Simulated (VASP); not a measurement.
# TlMoS2 (R-3m) in VASP: a series of runs

Aim: see how the results for TlMoS2 move with the level of theory and the settings. Levels: PBEsol+U, LDA+U. Tasks: single point.

Everything below comes from runs of VASP 6.6.1. Logs are shortened: lines on timing, memory, paths and dates and some standing lists are left out, and cuts for length are marked.

### Step 1. Starting point

Symmetry: R-3m, No. 166, trigonal system. Conventional cell: a = 3.874 Å, b = 3.874 Å, c = 21.097 Å, α = 90.00°, β = 90.00°, γ = 120.00°. Tl (site symmetry -3m) has 6 S at 3.08 Å as nearest neighbours. Mo (site symmetry -3m) has 6 S at 2.64 Å as nearest neighbours. Around S (site symmetry 3m) lie 3 Mo at 2.64 Å.

The cell comes from a database or a generator and needn't be the stable form of this composition.

### Step 2. Single point, PBEsol+U, collinear spin, random start

File INCAR:

```
SYSTEM = TlMoS2
ALGO = Fast
EDIFF = 1E-6
ENCUT = 520
GGA = PS
ISIF = 2
ISMEAR = 0
ISPIN = 2
LASPH = .True.
LCHARG = .False.
LDAU = .True.
LDAUJ = 0 0 0
LDAUL = -1 2 -1
LDAUPRINT = 1
LDAUTYPE = 2
LDAUU = 0 8 0
LMAXMIX = 4
LORBIT = 11
LREAL = .False.
LWAVE = .False.
MAGMOM = 0 0.36 0 0
NELM = 100
PREC = Accurate
SIGMA = 0.05
```

File KPOINTS:

```
k-points
0
Gamma
  6 6 6
  0 0 0
```

File POSCAR:

```
TlMoS2
1.0
    1.9371054200      1.1183883400      7.0324318700
   -1.9371054200      1.1183883400      7.0324318700
    0.0000000000     -2.2367766700      7.0324318700
Tl Mo S
1 1 2
Direct
    0.5000000000      0.5000000000      0.5000000000
    0.0000000000      0.0000000000      0.0000000000
    0.2667000000      0.2667000000      0.2667000000
    0.7333000000      0.7333000000      0.7333000000
```

Potentials or basis: VASP PAW PBE potentials, release 64 (Tl_d, Mo_sv, S).

Started as:

```
cat potpaw_PBE.64/Tl_d/POTCAR potpaw_PBE.64/Mo_sv/POTCAR potpaw_PBE.64/S/POTCAR > POTCAR
mpirun -np 1 vasp_std > vasp.out
```

OUTCAR:

```text
SYSTEM = TlMoS2
   EDIFF = 1E-6
   ENCUT = 520
   GGA = PS
   ISIF = 2
   ISMEAR = 0
   ISPIN = 2
   LASPH = .True.
   LORBIT = 11
   LREAL = .False.
   NELM = 100
   PREC = Accurate

 ion  position               nearest neighbor table
   1  0.500  0.500  0.500-   3 3.08   4 3.08   3 3.08   3 3.08   4 3.08   4 3.08
   2  0.000  0.000  0.000-   4 2.64   4 2.64   3 2.64   3 2.64   4 2.64   3 2.64
   3  0.267  0.267  0.267-   2 2.64   2 2.64   2 2.64   1 3.08   1 3.08   1 3.08
   4  0.733  0.733  0.733-   2 2.64   2 2.64   2 2.64   1 3.08   1 3.08   1 3.08

  LATTYP: Found a trigonal (rhomboedric) cell.
 ALAT       =     7.3795845339
 COS(alpha) =     0.8621925537

  Lattice vectors:

 A1 = (   1.9371054200,   1.1183883400,   7.0324318700)
 A2 = (  -1.9371054200,   1.1183883400,   7.0324318700)
 A3 = (   0.0000000000,  -2.2367766700,   7.0324318700)

Analysis of symmetry for initial positions (statically):
=====================================================================
 Subroutine PRICEL returns:
 Original cell was already a primitive cell.

 Routine SETGRP: Setting up the symmetry group for a
 trigonal (rhombohedral) supercell.

 Subroutine GETGRP returns: Found 12 space group operations
 (whereof 12 operations were pure point group operations)
 out of a pool of 12 trial point group operations.

The static configuration has the point symmetry D_3d.

Analysis of symmetry for dynamics (positions and initial velocities):
=====================================================================
 Subroutine PRICEL returns:
 Original cell was already a primitive cell.

 Routine SETGRP: Setting up the symmetry group for a
 trigonal (rhombohedral) supercell.

 Subroutine GETGRP returns: Found 12 space group operations
 (whereof 12 operations were pure point group operations)
 out of a pool of 12 trial point group operations.

The dynamic configuration has the point symmetry D_3d.

Analysis of structural, dynamic, and magnetic symmetry:
=====================================================================
 Subroutine PRICEL returns:
 Original cell was already a primitive cell.

 Routine SETGRP: Setting up the symmetry group for a
 trigonal (rhombohedral) supercell.

 Subroutine GETGRP returns: Found 12 space group operations
 (whereof 12 operations were pure point group operations)
 out of a pool of 12 trial point group operations.

The overall configuration has the point symmetry D_3d.

 Subroutine INISYM returns: Found 12 space group operations
 (whereof 12 operations are pure point group operations),
 and found     1 'primitive' translations

----------------------------------------------------------------------------------------

                                     Primitive cell

  volume of cell :      91.4119

  direct lattice vectors                    reciprocal lattice vectors
     1.937105420  1.118388340  7.032431870     0.258117083  0.149023967  0.047399440
    -1.937105420  1.118388340  7.032431870    -0.258117083  0.149023967  0.047399440
     0.000000000 -2.236776670  7.032431870     0.000000000 -0.298047934  0.047399440

  length of vectors
     7.379584534  7.379584534  7.379584533     0.301793436  0.301793436  0.301793436

  position of ions in fractional coordinates (direct lattice)
     0.500000000  0.500000000  0.500000000
     0.000000000  0.000000000  0.000000000
     0.266700000  0.266700000  0.266700000
     0.733300000  0.733300000  0.733300000

  ion indices of the primitive-cell ions
   primitive index   ion index
                 1           1
                 2           2
                 3           3
                 4           4

----------------------------------------------------------------------------------------

 KPOINTS: k-points

Automatic generation of k-mesh.
 Grid dimensions read from file:
 generate k-points for:    6    6    6

 Generating k-lattice:

  Cartesian coordinates                     Fractional coordinates (reciprocal lattice)
     0.043019514  0.024837328  0.007899907     0.166666667  0.000000000  0.000000000
    -0.043019514  0.024837328  0.007899907     0.000000000  0.166666667  0.000000000
     0.000000000 -0.049674656  0.007899907    -0.000000000 -0.000000000  0.166666667

  Length of vectors
     0.050298906  0.050298906  0.050298906

  Shift w.r.t. Gamma in fractional coordinates (k-lattice)
     0.000000000  0.000000000  0.000000000

 Subroutine IBZKPT returns following result:
 ===========================================

 Found     32 irreducible k-points:

 Following reciprocal coordinates:
            Coordinates               Weight
  0.000000  0.000000  0.000000      1.000000
  0.166667 -0.000000  0.000000      6.000000
  0.333333 -0.000000  0.000000      6.000000
  0.500000  0.000000  0.000000      3.000000
  0.166667  0.166667  0.000000      6.000000
  0.333333  0.166667  0.000000     12.000000
[... 16 lines left out ...]
  0.500000  0.500000  0.166667      6.000000
 -0.333333  0.500000  0.166667     12.000000
 [... further k-points ...]
   k-points           NKPTS =     32   k-points in BZ     NKDIM =     32   number of bands    NBANDS=     23
   number of dos      NEDOS =    301   number of ions     NIONS =      4
   total plane-waves  NPLWV = 175616
   dimension x,y,z NGX =    56 NGY =   56 NGZ =   56
   dimension x,y,z NGXF=   112 NGYF=  112 NGZF=  112
   ions per type =               1   1   2
   NGX,Y,Z   is equivalent  to a cutoff of  12.62, 12.62, 12.62 a.u.
   NGXF,Y,Z  is equivalent  to a cutoff of  25.23, 25.23, 25.23 a.u.
 SYSTEM =  TlMoS2
   PREC   = accura    normal or accurate (medium, high low for compatibility)
   ISTART =      0    job   : 0-new  1-cont  2-samecut
   ICHARG =      2    charge: 1-file 2-atom 10-const
   ISPIN  =      2    spin polarized calculation?
   LNONCOLLINEAR =      F non collinear calculations
   LSORBIT =      F    spin-orbit coupling
   LASPH  =      T    aspherical Exc in radial PAW
   ENCUT  =  520.0 eV  38.22 Ry    6.18 a.u.  13.72 13.72 13.72*2*pi/ulx,y,z
   NELM   =    100;   NELMIN=  2; NELMDL= -5     # of ELM steps
   EDIFF  = 0.1E-05   stopping-criterion for ELM
   LREAL  =      F    real-space projection
   EDIFFG = 0.1E-04   stopping-criterion for IOM
   NSW    =      0    number of steps for IOM
   IBRION =     -1    ionic relax: 0-MD 1-quasi-New 2-CG
   NFREE  =      0    steps in history (QN), initial steepest desc. (CG)
   ISIF   =      2    stress and relaxation
   ISYM   =      2    0-nonsym 1-usesym 2-fastsym
   POTIM  = 0.5000    time-step for ionic-motion
   TEBEG  =    0.0;   TEEND  =   0.0 temperature during run
   PSTRESS=    0.0 pullay stress
   NELECT =      39.0000    total number of electrons
   NUPDOWN=      -1.0000    fix difference up-down
   EMIN   =  10.00;   EMAX   =-10.00  energy-range for DOS
   EFERMI =   0.00;   METHOD = LEGACY
   ISMEAR =     0;   SIGMA  =   0.05  broadening in eV -4-tet -1-fermi 0-gaus
   EFERMI_NEDOS =   21; number of points for ismear=-14 and -15
   IALGO  =     68    algorithm
   IMIX   =      4    mixing-type and parameters
     AMIX     =   0.40;   BMIX     =  1.00
     AMIX_MAG =   1.60;   BMIX_MAG =  1.00
  volume/ion in A,a.u.               =      22.85       154.22
  Fermi-wavevector in a.u.,A,eV,Ry     =   1.232430  2.328954 20.665656  1.518883
  Thomas-Fermi vector in A             =   2.367200
   LORBIT       =     11    0 simple, 1 ext, 2 COOP (PROOUT), +10 PAW based schemes
 LDA+U is selected, type is set to LDAUTYPE =  2
   angular momentum for each species LDAUL =    -1    2   -1
   U (eV)           for each species LDAUU =   0.0  8.0  0.0
   J (eV)           for each species LDAUJ =   0.0  0.0  0.0
   GGA     = PS    functional components
   LHFCALC =     F    Hartree Fock is set to
   AEXX    =    0.0000 exact exchange contribution
   IVDW    =     0    specifies the selected vdW correction
   LEPSILON=     F    determine dielectric tensor
   LRPA    =     F    only Hartree local field effects (RPA)
 spin polarized calculation
 RMM-DIIS sequential band-by-band and
 Gauss-broadening in eV      SIGMA  =   0.05
  energy-cutoff  :      520.00
  volume of cell :       91.41
 maximum number of plane-waves:      2479
   NGX = 27   NGY = 27   NGZ = 27

atom =   2  type =  2  l = 2

 onsite density matrix

spin component  1

  0.6834  0.0000  0.0000 -0.2961 -0.0000
  0.0000  0.5019  0.0000  0.0000 -0.2961
  0.0000  0.0000  0.9033  0.0000  0.0000
 -0.2961  0.0000  0.0000  0.5019 -0.0000
 -0.0000 -0.2961  0.0000 -0.0000  0.6834

spin component  2

  0.0740 -0.0000 -0.0000  0.0589 -0.0000
 -0.0000  0.1003  0.0000 -0.0000  0.0589
 -0.0000  0.0000  0.0257  0.0000  0.0000
  0.0589 -0.0000  0.0000  0.1003 -0.0000
 -0.0000  0.0589  0.0000 -0.0000  0.0740

 occupancies and eigenvectors

  o =  0.0257  v =  0.0000  0.0000  0.0000  0.0000  0.0000  0.0000  0.0000  1.0000 -0.0000 -0.0000      0.0000  0.0000  0.0000  0.0000  0.0000  0.0000  0.0000  0.0000  0.0000  0.0000
  o =  0.0268  v =  0.0000  0.0000  0.0000  0.0000  0.0000 -0.7803 -0.0000  0.0000  0.6254  0.0000      0.0000  0.0000  0.0000  0.0000  0.0000  0.0000  0.0000  0.0000  0.0000  0.0000
  o =  0.0268  v =  0.0000  0.0000  0.0000  0.0000  0.0000  0.0000 -0.6254  0.0000 -0.0000  0.7803      0.0000  0.0000  0.0000  0.0000  0.0000  0.0000  0.0000  0.0000  0.0000  0.0000
  o =  0.1475  v =  0.0000  0.0000  0.0000  0.0000  0.0000  0.6254  0.0000 -0.0000  0.7803 -0.0000      0.0000  0.0000  0.0000  0.0000  0.0000  0.0000  0.0000  0.0000  0.0000  0.0000
  o =  0.1475  v =  0.0000  0.0000  0.0000  0.0000  0.0000  0.0000 -0.7803 -0.0000 -0.0000 -0.6254      0.0000  0.0000  0.0000  0.0000  0.0000  0.0000  0.0000  0.0000  0.0000  0.0000
  o =  0.2829  v = -0.5945  0.0000  0.0000 -0.8041 -0.0000  0.0000  0.0000  0.0000  0.0000  0.0000      0.0000  0.0000  0.0000  0.0000  0.0000  0.0000  0.0000  0.0000  0.0000  0.0000
  o =  0.2829  v =  0.0000  0.8041 -0.0000 -0.0000  0.5945  0.0000  0.0000  0.0000  0.0000  0.0000      0.0000  0.0000  0.0000  0.0000  0.0000  0.0000  0.0000  0.0000  0.0000  0.0000
  o =  0.9024  v = -0.8041  0.0000 -0.0000  0.5945  0.0000  0.0000  0.0000  0.0000  0.0000  0.0000      0.0000  0.0000  0.0000  0.0000  0.0000  0.0000  0.0000  0.0000  0.0000  0.0000
  o =  0.9024  v =  0.0000 -0.5945 -0.0000  0.0000  0.8041  0.0000  0.0000  0.0000  0.0000  0.0000      0.0000  0.0000  0.0000  0.0000  0.0000  0.0000  0.0000  0.0000  0.0000  0.0000
  o =  0.9033  v =  0.0000  0.0000 -1.0000 -0.0000 -0.0000  0.0000  0.0000  0.0000  0.0000  0.0000      0.0000  0.0000  0.0000  0.0000  0.0000  0.0000  0.0000  0.0000  0.0000  0.0000

 number of electron      39.0000005 magnetization       2.9999260

 Free energy of the ion-electron system (eV)
  ---------------------------------------------------
  ext. energy  EPLUGINS =         0.00000000
  ---------------------------------------------------
  free energy    TOTEN  =       -18.95994909 eV

  energy without entropy =      -18.95994909  energy(sigma->0) =      -18.95994909

 E-fermi :   6.7595     XC(G=0): -10.2797

 val. band max:        6.3904893124   @ k =   0.5000   0.5000   0.5000
 cond. band min:       7.2829961371   @ k =   0.5000   0.0000   0.0000
 fundamental gap:      0.8925068246
 Fermi energy:         6.7595439617

 spin component 1

 k-point     1 :       0.0000    0.0000    0.0000
  band No.  band energies     occupation
      1     -56.6082      1.00000
      2     -30.7501      1.00000
      3     -30.7207      1.00000
      4     -30.7207      1.00000
      5      -7.4201      1.00000
      6      -6.2539      1.00000
[... 613 lines left out ...]
     22       7.3670      0.00000
     23       7.7459      0.00000

 [... further k-points ...]

 spin component 2

 k-point     1 :       0.0000    0.0000    0.0000
  band No.  band energies     occupation
      1     -54.7681      1.00000
      2     -28.6951      1.00000
      3     -28.6951      1.00000
      4     -28.6843      1.00000
      5      -7.3819      1.00000
      6      -6.2987      1.00000
[... 613 lines left out ...]
     22       9.5617      0.00000
     23      10.6609      0.00000

 [... further k-points ...]
[... 5 lines left out ...]
  --------------------------------------------------------------------------------------
  -------------------------------------------------------------------------------------
  Total       -0.9719426     -0.9719426     -0.0177295      0.0000000     -0.0000000      0.0000000
  in kB      -17.0352500    -17.0352500     -0.3107452      0.0000000     -0.0000000      0.0000000
  external PRESSURE =     -11.4604151 kB  Pullay stress =       0.0000000 kB

 VOLUME and BASIS-vectors are now :
 -----------------------------------------------------------------------------
  energy-cutoff  :      520.00
  volume of cell :       91.41
      direct lattice vectors                 reciprocal lattice vectors
     1.937105420  1.118388340  7.032431870     0.258117083  0.149023967  0.047399440
    -1.937105420  1.118388340  7.032431870    -0.258117083  0.149023967  0.047399440
     0.000000000 -2.236776670  7.032431870     0.000000000 -0.298047934  0.047399440

 POSITION                                       TOTAL-FORCE (eV/Angst)
 -----------------------------------------------------------------------------------
      0.00000      0.00000     10.54865         0.000000      0.000000     -0.000000
      0.00000      0.00000      0.00000         0.000000     -0.000000     -0.000000
      0.00000      0.00000      5.62665         0.000000      0.000000      0.618047
      0.00000      0.00000     15.47065         0.000000     -0.000000     -0.618047
 -----------------------------------------------------------------------------------
    total drift:                               -0.000000     -0.000000      0.000000

  FREE ENERGIE OF THE ION-ELECTRON SYSTEM (eV)
  ---------------------------------------------------
  free  energy   TOTEN  =       -18.9599490932 eV

  energy  without entropy=      -18.9599490932  energy(sigma->0) =      -18.95994909

 total charge

# of ion       s       p       d       tot
------------------------------------------
    1        1.286   0.210   9.669  11.165
    2        2.243   6.111   3.612  11.967
    3        1.325   2.386   0.000   3.711
    4        1.325   2.386   0.000   3.711
--------------------------------------------------
tot          6.180  11.093  13.281  30.553

 magnetization (x)

# of ion       s       p       d       tot
------------------------------------------
    1       -0.010  -0.004  -0.002  -0.016
    2        0.048   0.030   2.878   2.956
    3       -0.004  -0.059   0.000  -0.063
    4       -0.004  -0.059   0.000  -0.063
--------------------------------------------------
tot          0.031  -0.092   2.876   2.814
```

Run time: 9.7 min. Hardware: 1 thread of AMD EPYC 7R13 (Zen 3), shared host; peak memory 0.58 GiB.

Results:

```yaml
Free_energy: -18.9599 eV
Pressure: -1.1 GPa
Largest_force: 0.618 eV/Å
Band_gap_on_the_k_mesh: 0.89 eV, indirect (least direct gap 1.71 eV)
Net_moment: 3.00 μB per cell
Site_moments: Tl -0.02; Mo +2.96; S -0.06 μB
Valence_electrons_inside_the_program's_atomic_spheres: Tl 11.16; Mo 11.97; S 3.71
```

Forces on the atoms (eV/Å):
```
Tl   0.000  0.000  0.000
Mo   0.000  0.000  0.000
S    0.000  0.000  0.618
S    0.000  0.000 -0.618
```

Levels at points of the mesh, in eV from the valence-band top:
Spin up:
```
           k point  band 18  band 19  band 20  band 21  band 22  band 23
(0.00, 0.00, 0.00)    -2.57    -1.77    -1.77    -1.70     2.33     2.74
(0.50, 0.00, 0.00)    -3.37    -3.36    -2.71    -1.29     0.89     1.71
(0.50, 0.50, 0.00)    -3.25    -3.09    -2.99    -2.29     0.90     2.40
(0.50, 0.50, 0.50)    -3.01    -1.66    -1.66     0.00     2.03     2.20
```
Spin down:
```
           k point  band 16  band 17  band 18  band 19  band 20  band 21
(0.00, 0.00, 0.00)    -2.34    -1.80    -1.80     2.55     2.55     2.85
(0.50, 0.00, 0.00)    -3.22    -2.66    -1.23     1.61     1.65     2.89
(0.50, 0.50, 0.00)    -2.97    -2.95    -2.68     0.98     1.57     3.68
(0.50, 0.50, 0.50)    -1.69    -1.69    -0.02     2.09     2.43     2.43
```

Eigenvalues of the final occupation matrices:
| site | spin | trace | eigenvalues |
| --- | --- | --- | --- |
| site 2 d | 1 | 3.27 | 0.28 0.28 0.90 0.90 0.90 |
| site 2 d | 2 | 0.37 | 0.03 0.03 0.03 0.15 0.15 |

Caveat: the PAW data sets were made with another functional, which shifts forces and pressure a little; spin-orbit coupling is left out, which as a rule narrows the gap of such compounds by several tenths of an eV. The state reached can hang on the start; a lower one may exist.

(Continued in part 2 of 3.)
